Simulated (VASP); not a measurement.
Output of a VASP run:

File OSZICAR:
```
       N       E                     dE             d eps       ncg     rms          rms(c)
DAV:   1     0.504121830775E+03    0.50412E+03   -0.22350E+04  7792   0.146E+03
DAV:   2    -0.174559928367E+02   -0.52158E+03   -0.51014E+03  7590   0.531E+02
DAV:   3    -0.482147506581E+02   -0.30759E+02   -0.29098E+02 10332   0.116E+02
DAV:   4    -0.491415294777E+02   -0.92678E+00   -0.90351E+00  9116   0.214E+01
DAV:   5    -0.491701143322E+02   -0.28585E-01   -0.28292E-01  9916   0.357E+00    0.321E+01
DAV:   6    -0.468115296221E+02    0.23586E+01   -0.58536E+00  9603   0.218E+01    0.101E+01
DAV:   7    -0.466205374470E+02    0.19099E+00   -0.36564E+00  9579   0.126E+01    0.428E+00
DAV:   8    -0.463606201624E+02    0.25992E+00   -0.12332E+00 10690   0.870E+00    0.106E+00
DAV:   9    -0.463412434516E+02    0.19377E-01   -0.30952E-02  8633   0.141E+00    0.336E-01
DAV:  10    -0.463400897232E+02    0.11537E-02   -0.25176E-03 11062   0.408E-01    0.106E-01
DAV:  11    -0.463399977016E+02    0.92022E-04   -0.28835E-04 10270   0.972E-02    0.433E-02
DAV:  12    -0.463399992515E+02   -0.15499E-05   -0.17050E-05  8426   0.406E-02    0.879E-03
DAV:  13    -0.463400049419E+02   -0.56904E-05   -0.21066E-06  9513   0.109E-02    0.458E-03
DAV:  14    -0.463400010320E+02    0.39099E-05   -0.45043E-07  7734   0.598E-03    0.377E-04
DAV:  15    -0.463400010920E+02   -0.59965E-07   -0.24041E-08  4863   0.144E-03
   1 F= -.46340001E+02 E0= -.46340001E+02  d E =0.000000E+00
```

**OUTCAR**
```
------------------------ aborting loop because EDIFF is reached ----------------------------------------
  FORCE on cell =-STRESS in cart. coord.  units (eV):
  Direction    XX          YY          ZZ          XY          YZ          ZX
  --------------------------------------------------------------------------------------
  Total       -0.0122907     -0.2411916      0.0983448      0.0000000      0.0000000      0.0000000
  in kB       -0.3429090     -6.7292326      2.7438147      0.0000000      0.0000000      0.0000000
  external PRESSURE =      -1.4427757 kB  Pullay stress =       0.0000000 kB
  volume of cell :       57.43
      direct lattice vectors                 reciprocal lattice vectors
     4.390740022  0.000000000  0.000000000     0.227752041  0.000000000  0.000000000
     0.000000000  2.740518083  0.000000000     0.000000000  0.364894509  0.000000000
     0.000000000  0.000000000  4.772399272     0.000000000  0.000000000  0.209538210
  FREE ENERGIE OF THE ION-ELECTRON SYSTEM (eV)
  ---------------------------------------------------
  free  energy   TOTEN  =       -46.3400010920 eV

  energy  without entropy=      -46.3400010920  energy(sigma->0) =      -46.34000109

 total charge

# of ion       s       p       d       tot
------------------------------------------
    1        0.753   0.771   7.055   8.579
    2        0.753   0.771   7.055   8.579
    3        2.372   6.222   3.966  12.560
    4        2.372   6.222   3.966  12.560
--------------------------------------------------
tot          6.250  13.987  22.042  42.279
```
(Selected blocks of OUTCAR.)

File POSCAR:
```
MoIr
1
    4.3907400220     0.0000000000     0.0000000000
    0.0000000000     2.7405180833     0.0000000000
    0.0000000000     0.0000000000     4.7723992721
Ir Mo
2 2
Direct
  0.2500000000   0.5000000000   0.6757528366
  0.7500000000   0.5000000000   0.3242471634
  0.2500000000   0.0000000000   0.1705966184
  0.7500000000   0.0000000000   0.8294033816
```

Question: Reconstruct the remaining input files.

Answer: Several could match; the one computed here: the input of the run itself, LDA (Ceperley-Alder, Perdew-Zunger), plane waves, VASP's LDA PAW potentials (set 64).

File KPOINTS:
```
Automatic mesh
0
Gamma
8 12 7
0 0 0
```

**INCAR**
```
SYSTEM = MoIr
PREC = Accurate
ENCUT = 400
EDIFF = 1E-7
NELM = 100
ALGO = Normal
LREAL = .FALSE.
LASPH = .TRUE.
ISMEAR = -5
LMAXMIX = 6
LWAVE = .FALSE.
LCHARG = .TRUE.
LORBIT = 11
NEDOS = 601
ISIF = 2
LEFG = .TRUE.
```

POTCAR, in this order: Ir Mo_sv (LDA.64 set). Program: vasp_std.

For a metal the tetrahedron method with Blöchl corrections gives inexact stress and forces.

The structure comes from a measured MoIr entry (Pmma) of the Crystallography Open Database, whose conditions weren't checked. It was relaxed first.
